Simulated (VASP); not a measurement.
All values below come from PBE GGA, VASP's PBE PAW potentials (set 64) (plane waves; VASP).

VASP input:

File KPOINTS:
```
Regular mesh
0
gamma
15 15 15
```

POSCAR:
```
TaC
1.0
  0.0000000000   2.1585792702   2.1585792702
  2.1585792702   0.0000000000   2.1585792702
  2.1585792702   2.1585792702   0.0000000000
Ta C
1 1
direct
  1.0000000000   0.0000000000   0.0000000000
  0.5000000000   0.5000000000   0.5000000000
```

INCAR:
```
ISIF = 3   # ions, shape and volume
LREAL = .FALSE.   # projection in real space or not
GGA = PE   # PBE
SYSTEM = TaC
NSW = 40   # most ionic steps
ENCUT = 620
NELM = 100
LMAXMIX = 6
LWAVE = .FALSE.
ISMEAR = 1
PSTRESS = 450
SIGMA = 0.1
IBRION = 2   # conjugate gradients
LASPH = .TRUE.
EDIFF = 1E-6   # SCF stop (eV)
ALGO = Normal   # blocked Davidson
PREC = Accurate
LCHARG = .FALSE.
EDIFFG = -0.02   # ionic stop
```

POTCAR, in this order: Ta_pv C (PBE.64 set). Program: vasp_std.

Unless said otherwise, spin-orbit coupling is left out, though it shifts the bands of the heavy elements here.

Problem. What does the run give for the energy per atom (σ→0) and band gap (on the k-mesh)?

Solution. 
| Quantity | Result |
|---|---|
| energy per atom (σ→0) | -10.949 eV/atom |
| band gap (on the k-mesh) | none (metal, semimetal or under 0.01 eV) |

File OSZICAR:
```
...
DAV:   7    -0.219220107061E+02    0.39029E-01   -0.25776E-01  2914   0.504E+00    0.694E+00
DAV:   8    -0.218983258554E+02    0.23685E-01   -0.39094E-02  2858   0.190E+00    0.324E-01
DAV:   9    -0.218976304030E+02    0.69545E-03   -0.57675E-03  3019   0.526E-01    0.146E-01
DAV:  10    -0.218975179716E+02    0.11243E-03   -0.90038E-04  2936   0.315E-01    0.276E-02
DAV:  11    -0.218975101362E+02    0.78354E-05   -0.30999E-05  3012   0.654E-02    0.163E-02
DAV:  12    -0.218975077765E+02    0.23597E-05   -0.59567E-06  2973   0.261E-02    0.480E-03
DAV:  13    -0.218975075878E+02    0.18874E-06   -0.12657E-07  1428   0.461E-03
   1 F= -.16247670E+02 E0= -.16247374E+02  d E =-.162477E+02
```

With PSTRESS set, F and E0 in the last line of OSZICAR are enthalpies that include the pV term; the energy per atom above leaves it out. The compound is TaC in the rock salt structure. It was relaxed first under an external pressure of 45 GPa. The electron count is odd and the run is not spin-polarised, which forces a metal.
